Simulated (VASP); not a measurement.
Write the native input for VASP 6.6.1 that does the following.

* Task: relaxation of the atoms
* Functional: PBE
* Dispersion: D3(BJ)
* Potentials or basis: VASP PAW PBE potentials, release 64 (Al, P, Cl)
* Cutoff: 520 eV
* k mesh: 9 × 9 × 1
* Occupations: gaussian, width 0.02 eV
* Spin: no spin polarisation
* Dipole correction: yes
* Further INCAR settings: ALGO = Normal; EDIFF = 1e-06; IBRION = 2; EDIFFG = -0.01; NSW = 60

The structure of AlPCl2 lies in POSCAR:

```
AlPCl2
1.0
    3.7726841875      0.0000000000      0.0000000000
   -1.8863420937      3.2672403468      0.0000000000
    0.0000000000      0.0000000000     33.9600000000
Al P Cl
1 1 2
Direct
    0.3333333333      0.6666666667      0.4832835651
    0.6666666667      0.3333333333      0.4606817159
    0.3333333333      0.6666666667      0.5450496190
    0.6666666667      0.3333333333      0.3996776795
```

The cell was built by a generator and needn't be a form met in nature.

The cell isn't the ideal one: biaxial strain -0.040, atoms relaxed.

These files were run (other wordings do the same):

INCAR

```
ALGO = Normal
DIPOL = 0.5 0.5 0.472
EDIFF = 1E-6
EDIFFG = -0.01
ENCUT = 520
GGA = PE
IBRION = 2
IDIPOL = 3
ISIF = 2
ISMEAR = 0
IVDW = 12
LASPH = True
LCHARG = False
LDIPOL = True
LREAL = False
LWAVE = False
NELM = 100
NSW = 60
PREC = Accurate
SIGMA = 0.02
```

KPOINTS

```
k-points
0
Gamma
  9 9 1
```

Potentials or basis: VASP PAW PBE potentials, release 64 (Al, P, Cl).

Run with:

```console
$ cat potpaw_PBE.64/Al/POTCAR potpaw_PBE.64/P/POTCAR potpaw_PBE.64/Cl/POTCAR > POTCAR
$ mpirun -np 1 vasp_std > vasp.out
```

It gave:

The energy gained by relaxing is 5.6 meV/atom and the ionic steps are 7. The largest force after relaxing is 0.006 eV/Å, the band gap on the k mesh is 1.65 eV, direct and the dispersion energy per atom is -0.185 eV.

Run time: 4.4 min on 1 thread of AMD EPYC 9R45 96-Core Processor (Zen 5), with other jobs on the host, peak memory 0.52 GiB.
